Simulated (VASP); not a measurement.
# Tl: surface energy and work function by face, part 2 of 4

How do surface energy, work function and relaxation of Tl depend on the face?

VASP 6.6.1; PBE; plane waves and PAW (Tl).

So far. Step 3 (The bulk reference, job self-consistent run, k-mesh …): The run ends at a pressure of 0.00 GPa.

**4. Relaxing the slab, 8 atoms, face Tl(0001)**

System of this step: Tl(0001). The cell holds 8 atoms: 8 Tl. Its edges and angles: a = 3.604 Å, b = 3.604 Å, c = 34.401 Å, α = 90.0°, β = 90.0°, γ = 60.0°. It derives from Tl. 8 layers of hcp Tl, cut at this functional's lattice. Vacuum lies along c.

All atoms relax at the fixed cell.

The input, INCAR:

```
SYSTEM = Tl
PREC = Normal
ENCUT = 320
EDIFF = 1E-05
NELM = 120
ISMEAR = 1
SIGMA = 0.15
LREAL = .FALSE.
ALGO = Fast
GGA = PE
NBANDS = 20
LORBIT = 11
LWAVE = .FALSE.
LCHARG = .FALSE.
KPAR = 4
LASPH = .TRUE.
IBRION = 2
NSW = 40
ISIF = 2
EDIFFG = -0.03
POTIM = 0.4
MAXMIX = 40
```

The input, POSCAR:

```
Tl
1.0
    3.6035505174      0.0000000000      0.0000000000
    1.8017752587      3.1207662919      0.0000000000
    0.0000000000      0.0000000000     34.4010929091
Tl
8
Direct
    0.6666666700      0.6666666700      0.2180163300
    0.0000000000      0.0000000000      0.2985830900
    0.6666666700      0.6666666700      0.3791498600
    0.0000000000      0.0000000000      0.4597166200
    0.6666666700      0.6666666700      0.5402833800
    0.0000000000      0.0000000000      0.6208501400
    0.6666666700      0.6666666700      0.7014169100
    0.0000000000      0.0000000000      0.7819836700
```

The input, KPOINTS:

```
Automatic mesh
0
Gamma
12 12 1
0 0 0
```

The projector-augmented-wave data sets are Tl (PBE family, release 64).

On the command line:

```sh
$ mpirun -np 4 vasp_std
```

The program printed:

```text
[banner, memory and clock lines left out]
running    4 mpi-ranks, on    1 nodes
 distrk:  each k-point on    1 cores,    4 groups
 distr:  one band on    1 cores,    1 groups

 POSCAR found type information on POSCAR Tl
 POSCAR found :  1 types and       8 ions
 LDA part: xc-table for (Slater+PW92), standard interpolation
 POSCAR, INCAR and KPOINTS ok, starting setup
 FFT: planning ... GRIDC
 FFT: planning ... GRID_SOFT
 FFT: planning ... GRID
 WAVECAR not read
 entering main loop
       N       E                     dE             d eps       ncg     rms          rms(c)
DAV:   1     0.142794338741E+03    0.14279E+03   -0.44523E+03   760   0.560E+02
DAV:   2     0.992624709165E+00   -0.14180E+03   -0.13597E+03  1048   0.121E+02
DAV:   3    -0.170625360677E+02   -0.18055E+02   -0.17664E+02   896   0.496E+01
DAV:   4    -0.177617113390E+02   -0.69918E+00   -0.69085E+00  1064   0.113E+01
DAV:   5    -0.177833761957E+02   -0.21665E-01   -0.21660E-01  1156   0.212E+00    0.127E+00
RMM:   6    -0.184868305588E+02   -0.70345E+00   -0.10512E+00   804   0.159E+00    0.207E+00
RMM:   7    -0.175730649807E+02    0.91377E+00   -0.16653E-01   778   0.107E+00    0.680E-01
RMM:   8    -0.175403094658E+02    0.32756E-01   -0.77191E-02   793   0.804E-01    0.323E-01
RMM:   9    -0.175277886581E+02    0.12521E-01   -0.33126E-02   776   0.688E-01    0.946E-02
RMM:  10    -0.175279178244E+02   -0.12917E-03   -0.64245E-03   884   0.320E-01    0.551E-02
RMM:  11    -0.175271435144E+02    0.77431E-03   -0.16825E-03   786   0.152E-01    0.232E-02
RMM:  12    -0.175273116688E+02   -0.16815E-03   -0.66156E-04   837   0.888E-02    0.163E-02
RMM:  13    -0.175273723606E+02   -0.60692E-04   -0.15638E-04   728   0.464E-02    0.108E-02
RMM:  14    -0.175274721360E+02   -0.99775E-04   -0.89720E-05   676   0.327E-02    0.488E-03
RMM:  15    -0.175276034794E+02   -0.13134E-03   -0.39027E-05   586   0.204E-02    0.436E-03
RMM:  16    -0.175276650314E+02   -0.61552E-04   -0.11464E-05   539   0.109E-02    0.233E-03
RMM:  17    -0.175277509448E+02   -0.85913E-04   -0.74237E-06   492   0.771E-03    0.109E-03
RMM:  18    -0.175277837716E+02   -0.32827E-04   -0.40748E-06   426   0.545E-03    0.725E-04
RMM:  19    -0.175277950693E+02   -0.11298E-04   -0.15234E-06   332   0.399E-03    0.198E-04
RMM:  20    -0.175277965355E+02   -0.14661E-05   -0.25597E-07   289   0.348E-03
   1 F= -.17527797E+02 E0= -.17524450E+02  d E =-.175278E+02
 curvature:   0.00 expect dE= 0.000E+00 dE for cont linesearch  0.000E+00
 trial: gam= 0.00000 g(F)=  0.241E-02 g(S)=  0.000E+00 ort = 0.000E+00 (trialstep = 0.100E+01)
 search vector abs. value=  0.241E-02
 bond charge predicted
       N       E                     dE             d eps       ncg     rms          rms(c)
DAV:   1    -0.175299295648E+02   -0.21345E-02   -0.11003E-02   932   0.433E-01    0.177E-02
RMM:   2    -0.175299853011E+02   -0.55736E-04   -0.80987E-04   764   0.125E-01    0.731E-03
RMM:   3    -0.175300185828E+02   -0.33282E-04   -0.28251E-04   860   0.661E-02    0.316E-03
RMM:   4    -0.175300247014E+02   -0.61186E-05   -0.48657E-05   613   0.269E-02
   2 F= -.17530025E+02 E0= -.17526838E+02  d E =-.222817E-02
[...]
3 F= -.17534560E+02 E0= -.17531870E+02  d E =-.676340E-02
[...]
4 F= -.17533494E+02 E0= -.17531822E+02  d E =-.569705E-02
[...]
5 F= -.17535797E+02 E0= -.17533518E+02  d E =-.800049E-02
[...]
6 F= -.17536379E+02 E0= -.17534148E+02  d E =-.581868E-03
[...]
7 F= -.17537782E+02 E0= -.17535689E+02  d E =-.198535E-02
[...]
8 F= -.17538481E+02 E0= -.17536674E+02  d E =-.268374E-02
 curvature:  -8.24 expect dE=-0.136E-02 dE for cont linesearch -0.108E-03
 ZBRENT: bracketing found
 ZBRENT: interpolating
 opt :  17.0620  next Energy=   -17.538607 (dE=-0.281E-02)
 bond charge predicted
       N       E                     dE             d eps       ncg     rms          rms(c)
DAV:   1    -0.175384533549E+02    0.17487E-04   -0.19222E-02   796   0.576E-01    0.629E-02
RMM:   2    -0.175385409482E+02   -0.87593E-04   -0.13615E-03   765   0.164E-01    0.548E-02
RMM:   3    -0.175385802420E+02   -0.39294E-04   -0.40123E-04   860   0.830E-02    0.528E-02
RMM:   4    -0.175385385508E+02    0.41691E-04   -0.81856E-05   702   0.347E-02    0.464E-02
RMM:   5    -0.175385175893E+02    0.20961E-04   -0.12528E-05   494   0.157E-02    0.427E-02
RMM:   6    -0.175385932973E+02   -0.75708E-04   -0.30093E-05   575   0.184E-02    0.514E-02
RMM:   7    -0.175385800402E+02    0.13257E-04   -0.36242E-06   450   0.102E-02    0.503E-02
RMM:   8    -0.175385779901E+02    0.20501E-05   -0.69018E-07   317   0.490E-03
   9 F= -.17538578E+02 E0= -.17536689E+02  d E =-.278096E-02
 curvature:  -9.65 expect dE=-0.104E-02 dE for cont linesearch -0.141E-05
 trial: gam= 0.32831 g(F)=  0.108E-03 g(S)=  0.000E+00 ort = 0.702E-05 (trialstep = 0.508E+01)
 search vector abs. value=  0.149E-03
 reached required accuracy - stopping structural energy minimisation
```

The job ended after 34 s (4 MPI ranks of Intel Xeon 6975P-C (Granite Rapids), shared host; peak memory 0.95 GiB; 2.2 min of CPU time).

OUTCAR, selected parts (step 4):

```text
  LATTYP: Found a hexagonal cell.
 ALAT       =     3.6035505174
 C/A-ratio  =     9.5464439149

 Subroutine GETGRP returns: Found 12 space group operations
 (whereof  6 operations were pure point group operations)

The static configuration has the point symmetry C_3v.
 The point group associated with its full space group is D_3d.

 Found     19 irreducible k-points:

   k-points           NKPTS =     19   k-points in BZ     NKDIM =     19   number of bands    NBANDS=     20

   dimension x,y,z NGX =    16 NGY =   16 NGZ =  160
   dimension x,y,z NGXF=    32 NGYF=   32 NGZF=  320

   ENCUT  =  320.0 eV  23.52 Ry    4.85 a.u.   5.26  5.26 50.18*2*pi/ulx,y,z

   NELECT =      24.0000    total number of electrons

 E-fermi :   1.2885

 k-point     1 :       0.0000    0.0000    0.0000
  band No.  band energies     occupation
    ...
      6      -5.7169      2.00000
      7      -4.7391      2.00000
      8      -3.9776      2.00000
      9      -0.7957      2.00000
     10       0.1109      2.00000
     11       1.4330     -0.04177
     12       2.7953     -0.00000
     13       3.9842     -0.00000
     14       4.8018      0.00000
     15       4.9282      0.00000
    ...

 k-point     2 :       0.0833    0.0000    0.0000
  band No.  band energies     occupation
    ...
      6      -5.6060      2.00000
      7      -4.6357      2.00000
      8      -3.8858      2.00000
      9      -0.6549      2.00000
     10       0.2338      2.00000
     11       1.5306     -0.04484
     12       2.8752     -0.00000
     13       4.0630     -0.00000
     14       4.8875      0.00000
     15       5.0110      0.00000
    ...

  Total       -0.6960716     -0.6960716     -0.4954734      0.0000000      0.0000000      0.0000000
  in kB       -2.8827064     -2.8827064     -2.0519501      0.0000000      0.0000000      0.0000000
  external PRESSURE =      -2.6057876 kB  Pullay stress =       0.0000000 kB

  energy-cutoff  :      320.00
  volume of cell :      386.87
      direct lattice vectors                 reciprocal lattice vectors
     3.603550517  0.000000000  0.000000000     0.277504088 -0.160217060  0.000000000
     1.801775259  3.120766292  0.000000000     0.000000000  0.320434120  0.000000000
     0.000000000  0.000000000 34.401092909     0.000000000  0.000000000  0.029068844

 POSITION                                       TOTAL-FORCE (eV/Angst)
 -----------------------------------------------------------------------------------
      3.60355      2.08051      7.52114        -0.000000     -0.000000      0.029295
      0.00000      0.00000     10.31743         0.000000      0.000000     -0.005558
      3.60355      2.08051     13.00170         0.000000      0.000000     -0.006047
      0.00000      0.00000     15.78612         0.000000      0.000000      0.021694
      3.60355      2.08051     18.61498         0.000000      0.000000     -0.021694
      0.00000      0.00000     21.39939        -0.000000      0.000000      0.006047
      3.60355      2.08051     24.08366        -0.000000     -0.000000      0.005558
      0.00000      0.00000     26.87996         0.000000      0.000000     -0.029295
 -----------------------------------------------------------------------------------
    total drift:                               -0.000006     -0.000003     -0.000015

  FREE ENERGIE OF THE ION-ELECTRON SYSTEM (eV)
  ---------------------------------------------------
  free  energy   TOTEN  =       -17.5385779901 eV

  energy  without entropy=      -17.5329112265  energy(sigma->0) =      -17.53668907

 total charge
# of ion       s       p       d       tot
------------------------------------------
    1        1.661   0.576   0.041   2.277
    2        1.620   0.692   0.056   2.368
    3        1.633   0.667   0.059   2.359
    4        1.649   0.630   0.054   2.332
    5        1.649   0.630   0.054   2.332
    6        1.633   0.667   0.059   2.359
    7        1.620   0.692   0.056   2.368
    8        1.661   0.576   0.041   2.277
--------------------------------------------------
tot         13.125   5.129   0.421  18.674

[... 1 part as in an earlier step ...]

[... 7 further parts left out ...]
```

CONTCAR:

```
Tl
   1.00000000000000
     3.6035505174000000    0.0000000000000000    0.0000000000000000
     1.8017752587000000    3.1207662918999999    0.0000000000000000
     0.0000000000000000    0.0000000000000000   34.4010929091000008
  Tl
     8
Direct
     0.6666666699999979    0.6666666699999979    0.2186307024262827
     0.0000000000000000    0.0000000000000000    0.2999158186110914
     0.6666666699999979    0.6666666699999979    0.3779444786739048
     0.0000000000000000    0.0000000000000000    0.4588841752090144
     0.6666666699999979    0.6666666699999979    0.5411158247909857
     0.0000000000000000    0.0000000000000000    0.6220555213260951
     0.6666666699999979    0.6666666699999979    0.7000841813889087
     0.0000000000000000    0.0000000000000000    0.7813692975737174
```

The run keeps the 12 symmetry operations of its start, so it cannot find a distortion of lower symmetry.

Step by step:

```
step  energy less that of the first step (eV)  largest force (eV/Å)
   1                                   0.0000                0.1313
   2                                  -0.0022                0.1113
   3                                  -0.0068                0.0536
   4                                  -0.0057                0.0782
   5                                  -0.0080                0.0477
   6                                  -0.0086                0.0372
   7                                  -0.0100                0.0339
   8                                  -0.0107                0.0365
   9                                  -0.0108                0.0293
```

The atoms that moved most (Å):

```
atom     dx     dy      dz  length
 Tl2  0.000  0.000   0.046   0.046
 Tl7  0.000  0.000  -0.046   0.046
 Tl3  0.000  0.000  -0.041   0.041
 Tl6  0.000  0.000   0.041   0.041
 Tl5  0.000  0.000   0.029   0.029
 Tl4  0.000  0.000  -0.029   0.029
 Tl1  0.000  0.000   0.021   0.021
 Tl8  0.000  0.000  -0.021   0.021
```

The relaxed structure:

```cif
data_structure
_symmetry_space_group_name_H-M 'P 1'
_symmetry_Int_Tables_number 1
_cell_length_a 3.6036
_cell_length_b 3.6036
_cell_length_c 34.4011
_cell_angle_alpha 90.000
_cell_angle_beta 90.000
_cell_angle_gamma 60.000
_cell_volume 386.87
loop_
_atom_site_label
_atom_site_type_symbol
_atom_site_fract_x
_atom_site_fract_y
_atom_site_fract_z
_atom_site_occupancy
Tl1 Tl 0.66667 0.66667 0.21863 1
Tl2 Tl 0.00000 0.00000 0.29992 1
Tl3 Tl 0.66667 0.66667 0.37794 1
Tl4 Tl 0.00000 0.00000 0.45888 1
Tl5 Tl 0.66667 0.66667 0.54112 1
Tl6 Tl 0.00000 0.00000 0.62206 1
Tl7 Tl 0.66667 0.66667 0.70008 1
Tl8 Tl 0.00000 0.00000 0.78137 1
```

Numbers from this step:

* electronic cycles: 62
* electrons: 24
* free energy (TOTEN): -17.54 eV
* energy at zero smearing: -17.54 eV
* Fermi energy: 1.288 eV

The run ended after 9 ionic steps, 0.011 eV below its first step, once the forces on the free atoms met EDIFFG = -0.03.

[end of part 2 of 4]

[Lines on the potential files, build, host, timing and source positions are cut from VASP's logs without a mark.]

[Logs are printed without paths, hosts, clocks, repeated set-up lines and the standing remarks that a program may print on its own settings, such as how far it seeks lower states.]

[Hosts, paths, dates, database ids (printed as entryN), source tags and the programs' standing remarks are cut or masked in the printed files.]

[Runs that stopped without an error message from VASP are left out.]

[In band tables of VASP the shares of atoms and orbitals are scaled to a sum of 1 inside the atoms' spheres.]
